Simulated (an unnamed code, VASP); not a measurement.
# Ga (linear Ga chain): VASP beside the unnamed code

Wanted: the spread between two codes on one cell, functional and k mesh. The structure shown is the end of the unnamed-code relaxation below.

Main program and level: unnamed code; plane waves, with VASP 6.6.1 beside it; LDA.

**1. Set-up**

The cell holds 1 atom: 1 Ga. Its edges and angles: a = 7.500 Å, b = 7.500 Å, c = 2.236 Å, α = 90.0°, β = 90.0°, γ = 90.0°. Vacuum lies along a and b. The structure's axis is c.

**2. The unnamed code: relaxation, LDA**

The unnamed code runs on its default PAW (the set named soft_2) files.

This run makes the geometry at which the two programs are then compared.

The input, input.yaml:

```yaml
crystal:
  lattice:
    - [7.5, 0.0, 0.0]
    - [0.0, 7.5, 0.0]
    - [0.0, 0.0, 2.2692]
  atoms:
    - { symbol: Ga, position: [0.5, 0.5, 0.0], spin: 0.5 }
magnetization:
  spin_polarized: true
kpoints:
  mp_grid: { grid: [1, 1, 36] }
scf:
  occupations: { method: fermi_dirac, width: 0.05 }
hamiltonian:
  xc: lda
relax:
  cell: { fix: [a, b, alpha, beta, gamma] }
  max_steps: 60
```

Started as:

```sh
dft run input.yaml --threads 4 --pin off --max-ram 8192MiB --backend cpu --events-out ev --progress --plain --runs-dir out
```

Numbers of over 12 decimals in the logs are rounded to 6 here.

Log:

```text
Engine: dft, aarch64-unknown-linux-gnu
Pseudopotentials: kind: paw
Pseudopotential: Ga, paw, valence charge 13, recommended cutoff 420 eV (normal), Ga.paw
Functional definition: SPW92
  exchange = slater_x
  correlation = pw_c
Crystal: 1 atoms, lattice volume = 127.643 Å³
Basis set: ecut = 420 eV, 2511 PW (Γ)
Bands: 11, of which v1, the nominal top of the filled ones, is band 7 counted from 1 (6 counted from 0)
Symmetry: 16 space group operations
Space group: P4/mmm (ITA 123), of the structure as read, at distance tolerance 5.0e-5 Å
Magnetic group: BNS 123.339 (UNI 999), of the structure as read, at distance tolerance 5.0e-5 Å
k-points: 19 of 36
Non-local potential: Ga, projectors of the file, l = 0: 2, l = 1: 2, l = 2: 3, l = 3: 1
PAW form: soft (Blöchl's): semilocal exchange-correlation on the pseudo side does not see the compensation charge
PAW frozen core: Ga, regenerated for the run's functional, and the local potential with it (the file was generated under x = pbe(κ = 0.804, μ = 0.219515), c = pbe(β = 0.066725))
PAW one-centre angular grid: Ga, 590 points (default); XC on 64 Gauss nodes
Initial density: superposition of atomic densities (neutral atoms: chi_scale 0, normalization atom)
Starting moments: Σ|m| = 0.5 μB on 1 of 1 site
Initial wavefunctions: pseudopotential atomic-orbital guess
Functional: x = slater, c = lda
iter 1 solved again at ethr=2.50e-3 eV; its pass at ethr=3.10e-3 eV (dr2=3.25e-1 eV) is discarded
SCF iter   1: F=—  HF=-3705.414445 eV  |F-HF|=—  |Δ(HF+E_count)|=         —  Δρ=2.30e-2 (↑2.30e-2 ↓2.08e-2)  dr2=3.29e-1  dr2_m=5.00e-1  M=0.067 μB ∫|m|=0.067 μB  β_m=0.30  ethr=2.50e-3  ⟨swp⟩=1.0  Hψ=3348  notcnv=0
preconditioner: auto → LDOS  [metal: Δε(μ)=0.042 eV  Ē_g=17.530 eV  σ=0.050 eV  W_gap=0.20  n_scr=12 (ndim 8)  ℏωp=11.9 eV  f_vac=0.641  D(μ)=1.17/eV (n_scr^D=8)]
spin=Collinear: LDOS preconditioning applied to the charge; magnetization (m = ρ↑ − ρ↓) channel mixes plain (no charge-response kernel on spin).
SCF iter   2: F=—  HF=-3705.366698 eV  |F-HF|=—  |Δ(HF+E_count)|=   4.77e-2  Δρ=1.54e-2 (↑1.54e-2 ↓1.54e-2)  dr2=1.68e-1  dr2_m=2.49e-1  M=0.050 μB ∫|m|=0.050 μB  β_m=0.30  ethr=2.50e-3  ⟨swp⟩=1.4  Hψ=434  notcnv=0
SCF iter   3: F=—  HF=-3705.314436 eV  |F-HF|=—  |Δ(HF+E_count)|=   5.23e-2  Δρ=1.11e-2 (↑9.72e-3 ↓1.11e-2)  dr2=9.93e-3  dr2_m=1.24e-1  M=0.034 μB ∫|m|=0.034 μB  β_m=0.30  ethr=1.29e-3  ⟨swp⟩=2.2  Hψ=720  notcnv=0
SCF iter   4: F=—  HF=-3705.320183 eV  |F-HF|=—  |Δ(HF+E_count)|=   5.75e-3  Δρ=7.34e-3 (↑7.30e-3 ↓7.34e-3)  dr2=3.30e-3  dr2_m=6.18e-2  M=0.026 μB ∫|m|=0.026 μB  β_m=0.30  ethr=7.64e-5  ⟨swp⟩=2.6  Hψ=861  notcnv=0
SCF iter   5: F=—  HF=-3705.323469 eV  |F-HF|=—  |Δ(HF+E_count)|=   3.29e-3  Δρ=5.22e-3 (↑5.22e-3 ↓5.06e-3)  dr2=2.61e-4  dr2_m=3.09e-2  M=0.020 μB ∫|m|=0.020 μB  β_m=0.30  ethr=2.54e-5  ⟨swp⟩=2.0  Hψ=516  notcnv=0
SCF iter   6: F=—  HF=-3705.324903 eV  |F-HF|=—  |Δ(HF+E_count)|=   1.43e-3  Δρ=3.67e-3 (↑3.67e-3 ↓3.59e-3)  dr2=8.80e-5  dr2_m=1.54e-2  M=0.016 μB ∫|m|=0.016 μB  β_m=0.30  ethr=2.01e-6  ⟨swp⟩=2.0  Hψ=575  notcnv=0
SCF iter   7: F=—  HF=-3705.325740 eV  |F-HF|=—  |Δ(HF+E_count)|=   8.37e-4  Δρ=2.57e-3 (↑2.56e-3 ↓2.57e-3)  dr2=1.41e-6  dr2_m=7.69e-3  M=0.013 μB ∫|m|=0.013 μB  β_m=0.30  ethr=6.77e-7  ⟨swp⟩=2.8  Hψ=728  notcnv=0
Mixer restart at iter 7: flushing history
spin-set hold released at iteration 7 (site moments contracting): the magnetisation degrees of freedom join the quasi-Newton model from the next iteration; the mixer history was flushed
SCF iter   8: F=—  HF=-3705.326136 eV  |F-HF|=—  |Δ(HF+E_count)|=   3.96e-4  Δρ=1.81e-3 (↑1.81e-3 ↓1.81e-3)  dr2=8.27e-7  dr2_m=3.84e-3  M=0.010 μB ∫|m|=0.010 μB  β_m=0.65  ethr=1.09e-8  ⟨swp⟩=2.0  Hψ=676  notcnv=0
SCF iter   9: F=—  HF=-3705.326580 eV  |F-HF|=—  |Δ(HF+E_count)|=   4.44e-4  Δρ=4.16e-5 (↑4.16e-5 ↓3.22e-5)  dr2=4.58e-7  dr2_m=1.43e-6  M=0.002 μB ∫|m|=0.002 μB  β_m=0.77  ethr=6.36e-9  ⟨swp⟩=2.4  Hψ=732  notcnv=0
SCF iter  10: F=—  HF=-3705.326584 eV  |F-HF|=—  |Δ(HF+E_count)|=   4.41e-6  Δρ=2.42e-5 (↑1.73e-5 ↓2.42e-5)  dr2=3.80e-7  dr2_m=3.50e-7  M=0.001 μB ∫|m|=0.001 μB  β_m=0.76  ethr=3.53e-9  ⟨swp⟩=2.0  Hψ=671  notcnv=0
SCF iter  11: F=—  HF=-3705.326585 eV  |F-HF|=—  |Δ(HF+E_count)|=   6.50e-7  Δρ=1.43e-5 (↑1.43e-5 ↓1.05e-5)  dr2=1.28e-7  dr2_m=1.30e-7  M=0.001 μB ∫|m|=0.001 μB  β_m=0.73  ethr=2.92e-9  ⟨swp⟩=2.0  Hψ=669  notcnv=0
SCF iter  12: F=—  HF=-3705.326585 eV  |F-HF|=—  |Δ(HF+E_count)|=   3.36e-7  Δρ=5.31e-6 (↑5.31e-6 ↓4.11e-6)  dr2=9.39e-9  dr2_m=2.24e-8  M=0.000 μB ∫|m|=0.000 μB  β_m=0.86  ethr=7.69e-10  ⟨swp⟩=4.0  Hψ=1219  notcnv=0
SCF iter  13: F=—  HF=-3705.326585 eV  |F-HF|=—  |Δ(HF+E_count)|=   8.40e-8  Δρ=7.96e-7 (↑7.96e-7 ↓6.21e-7)  dr2=1.91e-10  dr2_m=5.14e-10  M=0.000 μB ∫|m|=0.000 μB  β_m=0.86  ethr=7.22e-11  ⟨swp⟩=3.8  Hψ=1101  notcnv=0
[...]
SCF iter   5: F=-3705.332829 eV  HF=-3705.332829 eV  |F-HF|=3.94e-9  |Δ(HF+E_count)|=   7.78e-8  Δρ=3.23e-6 (↑2.94e-6 ↓3.23e-6)  dr2=4.89e-9  dr2_m=8.20e-9  M=0.000 μB ∫|m|=0.000 μB  β_m=0.69  ethr=5.00e-10  ⟨swp⟩=3.9  Hψ=1221  notcnv=0
iter 6 did not close the SCF: its close was put off for a magnetic moment that had not settled (scf_convergence_deferred on its scf_iter line)
SCF iter   6: F=-3705.332829 eV  HF=-3705.332829 eV  |F-HF|=9.60e-10  |Δ(HF+E_count)|=   7.51e-9  Δρ=4.06e-7 (↑2.33e-7 ↓4.06e-7)  dr2=1.69e-10  dr2_m=8.90e-11  M=0.000 μB ∫|m|=0.000 μB  β_m=0.85  ethr=3.76e-11  ⟨swp⟩=1.3  Hψ=1258  notcnv=0
SCF iter   7: F=-3705.332829 eV  HF=-3705.332829 eV  |F-HF|=6.37e-12  |Δ(HF+E_count)|=  3.14e-10  Δρ=8.43e-8 (↑6.04e-8 ↓8.43e-8)  dr2=4.27e-12  dr2_m=4.21e-12  M=0.000 μB ∫|m|=0.000 μB  ethr=1.30e-12  ⟨swp⟩=1.0  Hψ=1240  notcnv=0
the starting moments were not kept: the SCF closed with an absolute magnetisation of 3.5e-6 μB, where they sum to 0.5 μB in size (1 site). That is at most 0.1 of that sum. Measured as dr2_m measures the in/out step, that magnetisation stands 1.0e-12 eV from none, at or under the dr2_threshold of 1.0e-7 eV: it is no larger than a step whose dr2_m would equal this threshold.
SCF 3 converged in 7 iterations: F = -3705.332829 eV  dr2 = 4.27e-12
relax step   3: F+E_penalty+E_count = -3705.33282853 eV  Δ(F+E_penalty+E_count) = -1.350e-3 eV  max|allowed force component| = 0.000e0 eV/Å  Δτ_max = 0.0000 Å  P = +0.144 GPa  Ω = 125.648 Å³  energy of the carried Pulay correction = +3.166e-5 eV  fix = [a, b, alpha, beta, gamma]  reactions: a +0.186, b +0.186 GPa  (7 SCF iters, dr2 threshold 1.00e-7 eV, accepted)
[...]
relax step   4: F+E_penalty+E_count = -3705.33284481 eV  Δ(F+E_penalty+E_count) = -1.628e-5 eV  max|allowed force component| = 0.000e0 eV/Å  Δτ_max = 0.0000 Å  P = +0.124 GPa  Ω = 125.751 Å³  energy of the carried Pulay correction = +3.001e-5 eV  fix = [a, b, alpha, beta, gamma]  reactions: a +0.186, b +0.186 GPa  (6 SCF iters, dr2 threshold 8.53e-9 eV, accepted)
[...]
relax step   5: F+E_penalty+E_count = -3705.33281752 eV  Δ(F+E_penalty+E_count) = +2.729e-5 eV  max|allowed force component| = 0.000e0 eV/Å  Δτ_max = 0.0000 Å  P = +0.124 GPa  Ω = 125.751 Å³  fix = [a, b, alpha, beta, gamma]  reactions: a +0.186, b +0.186 GPa  stress off target by 2.27e-3 GPa on what of the cell is left free  SCF on the basis re-selected at this cell (its energy is not comparable with the rows above)  (5 SCF iters)
basis re-selected at this cell: Δ(F+E_penalty+E_count) = +2.729e-5 eV, ΔP = +0.000 GPa vs the last step (what re-selecting the basis moved, of the pressure what is left beyond the Pulay correction that the steps carried, after the strain that the cell walked since its last selection, with what the two solves' SCF thresholds leave and, on support functions, any second-order correction that the steps lacked; it is no measure of the basis error at this ecutwfc). The dense FFT grid was sized anew with the basis: this SCF ran on 54×54×15 points, the steps before it on 54×54×16, so part of this shift can come from that change (see relax.cell in the input reference). [rest of the remark cut]
SCF converged after 5 iterations
Magnetization: -0.0000 μB (6.5000 up, 6.5000 down)
Absolute magnetization: 0.0000 μB (∫|ρ↑−ρ↓|, with the PAW one-centre terms)
Spin contamination: 0.0000 ħ² per cell (⟨S²⟩ above its minimum at these occupations)
Per-site moments (μB) at R_I (Å): [(-1.2602007113656833e-8, 0.922173)]
Free energy (F): -3705.332818 eV
Harris-Foulkes:  -3705.332818 eV  (|F-HF|=0.00e0)
Internal energy: -3705.325881 eV  (E = F + TS)
E sigma→0 (E₀):  -3705.329349 eV
Entropy (-TS):   -0.006936 eV (-6.936 meV/atom)
Fermi energy:    -2.355371 eV
--- Per-component energies (eV) ---
  E_band       = -194.952271
  E_kinetic    = 114.942577
  E_local      = -3798.152328  (includes V_loc(G=0)·N_el)
  E_nonlocal   = 423.547256
  E_hartree    = 1764.516900
  E_xc         = -67.745953
  E_vxc        = -57.023764  (∫ρ·V_xc dr)
  E_paw        = -1908.971628  (= ΣΔE_a)
  E_vpaw       = -407.299664  (= ΣTr[D̂ρ^β])
  E_aug_tail   = -0.000123  (compensation charges beyond the density's cutoff)
  E_ewald      = -235.191064
  E_core_change = 1.728480  (= ΣΔE_core)
  E_smearing   = -0.006936  (= −TS)
  E_closure    = -0.000000  (closes the sum)
  Σ components = -3705.332818   (vs F -3705.332818, Δ=0.00e0)
--- Forces (eV/Å), atoms counted from 1 ---
  atom   1  Ga     0.00000000    -0.00000000     0.00000000
  max |Σ_I F_I| component: 4.42e-29 eV/Å
--- Stress (GPa, compression-positive) ---
        0.186481       0.000000       0.000000
        0.000000       0.186481       0.000000
        0.000000       0.000000      -0.002267
  P = ⅓ Tr σ = 0.1236 GPa (1.236 kbar)
--- Relaxed structure (4 steps of the walk, 4 accepted, 1 SCFs on fresh bases) ---
  F+E_penalty+E_count = -3705.33281752 eV   max|allowed force component| = 0.000e0 eV/Å   (the final SCF, on the basis selected at the relaxed cell)
  cell:  # Å, volume = 125.7509 Å³
    - [7.5, 0.0, 0.0]
    - [0.0, 7.5, 0.0]
    - [0.0, 0.0, 2.235571]
  atoms:
    - { symbol: Ga, position: [0.5, 0.5, 0.0] }
```

It took 4 s on 4 threads of Arm Neoverse V2, shared host.

**3. VASP: single point, LDA**

The same cell, functional (in two slightly different forms), mesh and smearing now go to VASP, with its own data sets.

Lines of VASP's logs that name or quote its potential files are left out.

The input, INCAR:

```
SYSTEM = Ga
PREC = Accurate
ENCUT = 500
EDIFF = 1E-06
NELM = 200
ISMEAR = -1
SIGMA = 0.05
LREAL = .FALSE.
ALGO = Normal
GGA = PW92
NBANDS = 13
ISPIN = 2
MAGMOM = -0
LORBIT = 11
LWAVE = .FALSE.
LCHARG = .FALSE.
ISIF = 2
LASPH = .TRUE.
GGA_COMPAT = .FALSE.
```

The input, POSCAR:

```
Ga
1.0
    7.5000000000      0.0000000000      0.0000000000
    0.0000000000      7.5000000000      0.0000000000
    0.0000000000      0.0000000000      2.2355713338
Ga
1
Direct
    0.5000000000      0.5000000000      0.0000000000
```

The input, KPOINTS:

```
Automatic mesh
0
Gamma
1 1 36
0 0 0
```

The projector-augmented-wave data sets are Ga_d (LDA family, release 64).

Started as:

```sh
mpirun -np 1 vasp_std
```

Log:

```text
[banner, memory and clock lines left out]
running    1 mpi-ranks, on    1 nodes
 distrk:  each k-point on    1 cores,    1 groups
 distr:  one band on    1 cores,    1 groups

 POSCAR found type information on POSCAR Ga
 POSCAR found :  1 types and       1 ions
|                                                                             |
|               ----> ADVICE to this user running VASP <----                  |
|                                                                             |
|     You enforced a specific xc type in the INCAR file but a different       |
|     [... a line on the potential file left out ...]
|     I HOPE YOU KNOW WHAT YOU ARE DOING!                                     |
|                                                                             |

 LDA part: xc-table for (Slater(with rela. corr.)+PW92), standard interpolation
 POSCAR, INCAR and KPOINTS ok, starting setup
 FFT: planning ... GRIDC
 FFT: planning ... GRID_SOFT
 FFT: planning ... GRID
 WAVECAR not read
 entering main loop
       N       E                     dE             d eps       ncg     rms          rms(c)
DAV:   1     0.516602094152E+02    0.51660E+02   -0.59176E+03   996   0.830E+02
DAV:   2     0.968655311867E+00   -0.50692E+02   -0.47264E+02  1123   0.182E+02
DAV:   3    -0.201615361023E+01   -0.29848E+01   -0.29775E+01  1183   0.492E+01
DAV:   4    -0.208508217971E+01   -0.68929E-01   -0.68911E-01  1375   0.779E+00
DAV:   5    -0.208591192960E+01   -0.82975E-03   -0.82971E-03  1225   0.735E-01    0.182E+00
DAV:   6    -0.199362774282E+01    0.92284E-01   -0.55632E-02  1063   0.263E+00    0.984E-01
DAV:   7    -0.194885894079E+01    0.44769E-01   -0.81841E-02  1078   0.199E+00    0.113E-01
DAV:   8    -0.194955782605E+01   -0.69889E-03   -0.54303E-03  1088   0.711E-01    0.630E-02
DAV:   9    -0.195070368510E+01   -0.11459E-02   -0.84642E-04   998   0.295E-01    0.253E-02
DAV:  10    -0.195110508573E+01   -0.40140E-03   -0.15310E-04  1023   0.133E-01    0.187E-02
DAV:  11    -0.195151012031E+01   -0.40503E-03   -0.97535E-05  1038   0.610E-02    0.894E-03
DAV:  12    -0.195156812190E+01   -0.58002E-04   -0.46852E-06  1058   0.155E-02    0.420E-03
DAV:  13    -0.195162876225E+01   -0.60640E-04   -0.75485E-06  1018   0.126E-02    0.298E-03
DAV:  14    -0.195164263378E+01   -0.13872E-04   -0.21652E-06   998   0.674E-03    0.105E-03
DAV:  15    -0.195164287749E+01   -0.24371E-06   -0.10753E-07   839   0.194E-03
   1 F= -.19516429E+01 E0= -.19481708E+01  d E =-.694422E-02  mag=    -0.0000
```

Hardware: 1 MPI rank of AMD EPYC 9R45 (Zen 5), shared host.

From OUTCAR (step 3):

```text
ion  position               nearest neighbor table
   1  0.500  0.500  0.000-

  LATTYP: Found a simple tetragonal cell.
 ALAT       =     7.5000000000
 C/A-ratio  =     0.2980761778

 Subroutine GETGRP returns: Found 16 space group operations
 (whereof 16 operations were pure point group operations)

The static configuration has the point symmetry D_4h.

 Found     19 irreducible k-points:

   k-points           NKPTS =     19   k-points in BZ     NKDIM =     19   number of bands    NBANDS=     13

   dimension x,y,z NGX =    56 NGY =   56 NGZ =   16
   dimension x,y,z NGXF=   112 NGYF=  112 NGZF=   32

   ENCUT  =  500.0 eV  36.75 Ry    6.06 a.u.  13.67 13.67  4.08*2*pi/ulx,y,z

   NELECT =      13.0000    total number of electrons

 k-points in reciprocal lattice and weights: Automatic mesh
   0.00000000  0.00000000  0.00000000       0.028
   0.00000000  0.00000000  0.02777778       0.056
   0.00000000  0.00000000  0.05555556       0.056
   0.00000000  0.00000000  0.08333333       0.056
   0.00000000  0.00000000  0.11111111       0.056
   0.00000000  0.00000000  0.13888889       0.056
   0.00000000  0.00000000  0.16666667       0.056
   0.00000000  0.00000000  0.19444444       0.056
   0.00000000  0.00000000  0.22222222       0.056
[...]
0.00000000  0.00000000  0.47222222       0.056
   0.00000000  0.00000000  0.50000000       0.028

 average (electrostatic) potential at core
       1 -74.7116

 E-fermi :  -2.9671

 spin component 1
 k-point     1 :       0.0000    0.0000    0.0000
  band No.  band energies     occupation
    ...
      4     -17.8898      1.00000
      5     -17.8898      1.00000
      6     -10.9350      1.00000
      7      -3.5015      0.99998
      8      -3.5015      0.99998
      9       0.1898      0.00000
     10       1.6446      0.00000
     11       2.9981      0.00000
     12       3.5034      0.00000
     13       3.5034      0.00000

 k-point     2 :       0.0000    0.0000    0.0278
  band No.  band energies     occupation
    ...
      4     -17.8956      1.00000
      5     -17.8956      1.00000
      6     -10.9147      1.00000
      7      -3.4752      0.99996
      8      -3.4752      0.99996
      9       0.2124      0.00000
     10       1.6676      0.00000
     11       3.0208      0.00000
     12       3.5270      0.00000
     13       3.5270      0.00000

 k-point     3 :       0.0000    0.0000    0.0556
  band No.  band energies     occupation
    ...
      4     -17.9128      1.00000
      5     -17.9128      1.00000
      6     -10.8537      1.00000
      7      -3.3965      0.99981
      8      -3.3965      0.99981
      9       0.2801      0.00000
     10       1.7365      0.00000
     11       3.0890      0.00000
     12       3.5979      0.00000
     13       3.5979      0.00000

 k-point     4 :       0.0000    0.0000    0.0833
  band No.  band energies     occupation
    ...
      4     -17.9407      1.00000
      5     -17.9407      1.00000
      6     -10.7515      1.00000
      7      -3.2659      0.99747
      8      -3.2659      0.99747
      9       0.3929      0.00000
     10       1.8515      0.00000
     11       3.2027      0.00000
     12       3.7161      0.00000
     13       3.7161      0.00000

 k-point     5 :       0.0000    0.0000    0.1111
  band No.  band energies     occupation
    ...
      4     -17.9783      1.00000
      5     -17.9783      1.00000
      6     -10.6073      1.00000
      7      -3.0840      0.91193
      8      -3.0840      0.91193
      9       0.5507      0.00000
     10       2.0124      0.00000
     11       3.3619      0.00000
     12       3.8813      0.00000
     13       3.8813      0.00000

 k-point     6 :       0.0000    0.0000    0.1389
  band No.  band energies     occupation
    ...
      2     -18.2784      1.00000
      3     -18.2783      1.00000
      4     -18.0241      1.00000
      5     -18.0241      1.00000
      6     -10.4201      1.00000
      7      -2.8517      0.09049
      8      -2.8517      0.09049
      9       0.7533      0.00000
     10       2.2193      0.00000
     11       3.5666      0.00000
    ...

  Total        0.1418639      0.1418639      0.0890745      0.0000000     -0.0000000     -0.0000000
  in kB        1.8074716      1.8074716      1.1348880      0.0000000     -0.0000000     -0.0000000
  external PRESSURE =       1.5832770 kB  Pullay stress =       0.0000000 kB

  energy-cutoff  :      500.00
  volume of cell :      125.75
      direct lattice vectors                 reciprocal lattice vectors
     7.500000000  0.000000000  0.000000000     0.133333333  0.000000000  0.000000000
     0.000000000  7.500000000  0.000000000     0.000000000  0.133333333  0.000000000
     0.000000000  0.000000000  2.235571334     0.000000000  0.000000000  0.447312946

 POSITION                                       TOTAL-FORCE (eV/Angst)
 -----------------------------------------------------------------------------------
      3.75000      3.75000      0.00000         0.000000      0.000000      0.000000
 -----------------------------------------------------------------------------------
    total drift:                                0.000000      0.000000      0.000000

  FREE ENERGIE OF THE ION-ELECTRON SYSTEM (eV)
  ---------------------------------------------------
  free  energy   TOTEN  =        -1.9516428775 eV

  energy  without entropy=       -1.9446986597  energy(sigma->0) =       -1.94817077

 total charge
# of ion       s       p       d       tot
------------------------------------------
    1        0.999   0.753   9.925  11.677

 magnetization (x)
# of ion       s       p       d       tot
------------------------------------------
    1        0.000   0.000  -0.000   0.000

[... 4 further parts left out ...]
```

This run allows spin, but its moments start at zero, where symmetry between the spins tends to hold them. Its electron count is odd, so without a moment it is a metal by construction.

**4. Comparison**

Known differences besides the potentials themselves: the cutoff is 420 eV in the unnamed code and 500 eV in VASP; VASP's log shows a relativistic correction to its local exchange, the unnamed code's none; the unnamed code's pressure holds a Pulay correction, VASP's none. Total energies have different zeros and are not compared.

Compared:

| quantity | unnamed code | VASP | difference |
| --- | --- | --- | --- |
| pressure (GPa) | 0.12 | 0.16 | -0.03 |

**5. Results**

```json
{
 "difference in pressure (single point, LDA)": "-0.035 GPa"
}
```

In words: The difference in pressure is -0.035 GPa (single point, LDA), within the 1 GPa picked in this series as the mark of a large difference. How closely two codes agree says nothing of how well the functional describes the real material.

[Lines on the potential files, build, host, timing and source positions are cut from VASP's logs without a mark.]

[Logs are printed without paths, hosts, clocks, repeated set-up lines and the standing remarks that a program may print on its own settings, such as how far it seeks lower states.]

[Hosts, paths, dates, database ids (printed as entryN), source tags and the programs' standing remarks are cut or masked in the printed files.]

[VASP runs that did not converge can be left out without a line of their own.]
